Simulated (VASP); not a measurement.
Level of theory: PBE GGA with spin-orbit coupling, VASP's PBE PAW potentials (set 64) (plane waves; VASP).

VASP input:

File KPOINTS:
```
Automatic mesh
0
Gamma
4 4 4
0 0 0
```

POSCAR:
```
Ga4As3P
5.6817630
  1.0000000013   0.0000000000   0.0000000000
  0.0000000000   1.0000000013   0.0000000000
  0.0000000000   0.0000000000   1.0000000013
Ga P As
4 1 3
Cart
  0.0047694183   0.0047694183   0.0047694183
  0.4952305823   0.4952305823   0.0047694183
  0.4952305823   0.0047694183   0.4952305823
  0.0047694183   0.4952305823   0.4952305823
  0.2500000003   0.2500000003   0.2500000003
  0.7500000010   0.7500000010   0.2500000003
  0.7500000010   0.2500000003   0.7500000010
  0.2500000003   0.7500000010   0.7500000010
```

**INCAR**
```
# general
SYSTEM    =Ga4As3P
PREC      =Accurate
ENCUT     =400
LREAL     =F
LASPH     =T

# electronic loop
EDIFF     =1E-6
NELM      =100
ALGO      =Normal
LMAXMIX   =4

# smearing
ISMEAR    =0
SIGMA     =0.05

# functional
GGA       =PE
GGA_COMPAT=F

# spin
MAGMOM    =24*0
LSORBIT   =T

# output
LWAVE     =T
LCHARG    =F
```

POTCAR, in this order: Ga_d P As (PBE.64 set). Program: vasp_ncl.

The resulting files:

File OSZICAR:
```
       N       E                     dE             d eps       ncg     rms          rms(c)
DAV:   1     0.689184694979E+03    0.68918E+03   -0.26658E+04  2006   0.204E+03
DAV:   2     0.992947064778E+02   -0.58989E+03   -0.56943E+03  2044   0.586E+02
DAV:   3    -0.227348572292E+02   -0.12203E+03   -0.11408E+03  2272   0.188E+02
DAV:   4    -0.341100388301E+02   -0.11375E+02   -0.11187E+02  2280   0.559E+01
DAV:   5    -0.346285177469E+02   -0.51848E+00   -0.51491E+00  2488   0.128E+01    0.655E+00
DAV:   6    -0.339917077530E+02    0.63681E+00   -0.13887E+00  2616   0.123E+01    0.369E+00
DAV:   7    -0.339284840596E+02    0.63224E-01   -0.69661E-01  2184   0.351E+00    0.127E+00
DAV:   8    -0.339334632298E+02   -0.49792E-02   -0.15055E-01  2320   0.418E+00    0.345E-01
DAV:   9    -0.339326521620E+02    0.81107E-03   -0.19271E-02  2148   0.173E+00    0.181E-01
DAV:  10    -0.339332611000E+02   -0.60894E-03   -0.40498E-03  2572   0.406E-01    0.127E-01
DAV:  11    -0.339334790082E+02   -0.21791E-03   -0.66229E-04  2252   0.279E-01    0.594E-02
DAV:  12    -0.339336941928E+02   -0.21518E-03   -0.33427E-04  2056   0.166E-01    0.147E-02
DAV:  13    -0.339337104586E+02   -0.16266E-04   -0.79092E-05  2132   0.958E-02    0.944E-03
DAV:  14    -0.339337140080E+02   -0.35494E-05   -0.24533E-05  2124   0.337E-02    0.699E-03
DAV:  15    -0.339337144208E+02   -0.41277E-06   -0.22540E-06  1816   0.986E-03
   1 F= -.33933714E+02 E0= -.33933714E+02  d E =-.110071E-09  mag=     0.0000    -0.0000     0.0000
```

### OUTCAR
```
------------------------ aborting loop because EDIFF is reached ----------------------------------------
  FORCE on cell =-STRESS in cart. coord.  units (eV):
  Direction    XX          YY          ZZ          XY          YZ          ZX
  --------------------------------------------------------------------------------------
  Total       -0.0047714     -0.0047714     -0.0047714      0.0000000      0.0000000      0.0000000
  in kB       -0.0416780     -0.0416780     -0.0416780      0.0000000      0.0000000      0.0000000
  external PRESSURE =      -0.0416780 kB  Pullay stress =       0.0000000 kB
  volume of cell :      183.42
      direct lattice vectors                 reciprocal lattice vectors
     5.681763007  0.000000000  0.000000000     0.176001709  0.000000000  0.000000000
     0.000000000  5.681763007  0.000000000     0.000000000  0.176001709  0.000000000
     0.000000000  0.000000000  5.681763007     0.000000000  0.000000000  0.176001709
 POSITION                                       TOTAL-FORCE (eV/Angst)
 -----------------------------------------------------------------------------------
      0.02710      0.02710      0.02710        -0.003889     -0.003889     -0.003889
      2.81378      2.81378      0.02710         0.003889      0.003889     -0.003889
      2.81378      0.02710      2.81378         0.003889     -0.003889      0.003889
      0.02710      2.81378      2.81378        -0.003889      0.003889      0.003889
      1.42044      1.42044      1.42044        -0.000000      0.000000      0.000000
      4.26132      4.26132      1.42044        -0.000000      0.000000     -0.000000
      4.26132      1.42044      4.26132        -0.000000     -0.000000      0.000000
      1.42044      4.26132      4.26132         0.000000     -0.000000      0.000000
 -----------------------------------------------------------------------------------
    total drift:                                0.000000      0.000000      0.000000
  FREE ENERGIE OF THE ION-ELECTRON SYSTEM (eV)
  ---------------------------------------------------
  free  energy   TOTEN  =       -33.9337144208 eV

  energy  without entropy=      -33.9337144207  energy(sigma->0) =      -33.93371442

 Ion:    1  E_soc:     -0.0116509

 Ion:    2  E_soc:     -0.0116509

 Ion:    3  E_soc:     -0.0116509

 Ion:    4  E_soc:     -0.0116509

 Ion:    5  E_soc:     -0.0009575

 Ion:    6  E_soc:     -0.0239006

 Ion:    7  E_soc:     -0.0239006

 Ion:    8  E_soc:     -0.0239006
```
(Selected blocks of OUTCAR.)

File OUTCAR:
```
 val. band max:        3.8140722053   @ k =   0.0000   0.0000   0.0000

 cond. band min:       4.2171800394   @ k =   0.0000   0.0000   0.0000


 Fermi energy:         4.0170040591

 k-point     1 :       0.0000    0.0000    0.0000
  band No.  band energies     occupation
      1     -11.2556      1.00000
      2     -11.2556      1.00000
      3     -11.2556      1.00000
      4     -11.2556      1.00000
      5     -11.2488      1.00000
      6     -11.2488      1.00000
      7     -11.2191      1.00000
      8     -11.2191      1.00000
      9     -11.2191      1.00000
     10     -11.2191      1.00000
     11     -11.2007      1.00000
     12     -11.2007      1.00000
     13     -11.2007      1.00000
     14     -11.2007      1.00000
     15     -11.1948      1.00000
     16     -11.1948      1.00000
     17     -10.8119      1.00000
     18     -10.8119      1.00000
     19     -10.8119      1.00000
     20     -10.8119      1.00000
     21     -10.8062      1.00000
     22     -10.8062      1.00000
     23     -10.7917      1.00000
     24     -10.7917      1.00000
     25     -10.7427      1.00000
     26     -10.7427      1.00000
     27     -10.7427      1.00000
     28     -10.7427      1.00000
     29     -10.7421      1.00000
     30     -10.7421      1.00000
     31     -10.7399      1.00000
     32     -10.7399      1.00000
     33     -10.7399      1.00000
     34     -10.7399      1.00000
     35     -10.7304      1.00000
     36     -10.7304      1.00000
     37     -10.7234      1.00000
     38     -10.7234      1.00000
     39     -10.7234      1.00000
     40     -10.7234      1.00000
     41      -8.6632      1.00000
     42      -8.6632      1.00000
     43      -6.3062      1.00000
     44      -6.3062      1.00000
     45      -6.3062      1.00000
     46      -6.3062      1.00000
     47      -6.0562      1.00000
     48      -6.0562      1.00000
     49      -2.9115      1.00000
     50      -2.9115      1.00000
     51      -2.9115      1.00000
...
```
